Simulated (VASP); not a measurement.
VASP runs on BaF$_{2}$ (fluorite) share one base input (PBE GGA, plane waves, VASP's PBE PAW potentials (set 64)) and change the settings named in each case.

File POSCAR:
```
BaF2
1
    0.0000000000     3.1000000000     3.1000000000
    3.1000000000     0.0000000000     3.1000000000
    3.1000000000     3.1000000000     0.0000000000
Ba F
1 2
Direct
  0.0000000000   0.0000000000   0.0000000000
  0.2500000000   0.2500000000   0.2500000000
  0.7500000000   0.7500000000   0.7500000000
```

INCAR:
```
ALGO  =  Normal
EDIFF  =  1E-6
ENCUT  =  520
GGA  =  PE
ISIF  =  2
ISMEAR  =  0
LASPH  =  T
LCHARG  =  F
LMAXMIX  =  4
LREAL  =  F
LWAVE  =  F
NELM  =  100
PREC  =  Accurate
SIGMA  =  0.05
SYSTEM  =  BaF2
```

### KPOINTS
```
Automatic mesh
0
Gamma
7 7 7
0 0 0
```

POTCAR, in this order: Ba_sv F (PBE.64 set). Program: vasp_std.

| change | E(σ→0) (eV/atom) | pressure (GPa) |
|---|---|---|
| base run | -5.7029 | 2.38 |
| POTCAR Ba_sv F_s (PBE.64 set) | -5.7028 | 2.38 |
| ENCUT = 800, POTCAR Ba_sv F_h (PBE.64 set) | -5.7065 | -0.83 |
| ENCUT = 800 | -5.7065 | 2.43 |
The negative pressure with the hard potential F_h is most likely Pulay stress, from a plane-wave basis still too small for it at 800 eV, and shouldn't be read as a different equilibrium volume. Energies of different potentials or functionals have different zeros. Unless said otherwise, spin-orbit coupling is left out, though it shifts the bands of the heavy elements here.

Left out are runs that ran out of time, are held back, or changed the cell or the kind of run, fixed moments of cells without a moment, rows past the twelfth, gaps on odd meshes, pressures of charged cells and columns that move by less than the noise.

The compound is BaF2 in the fluorite structure. The cell was not relaxed at this level.
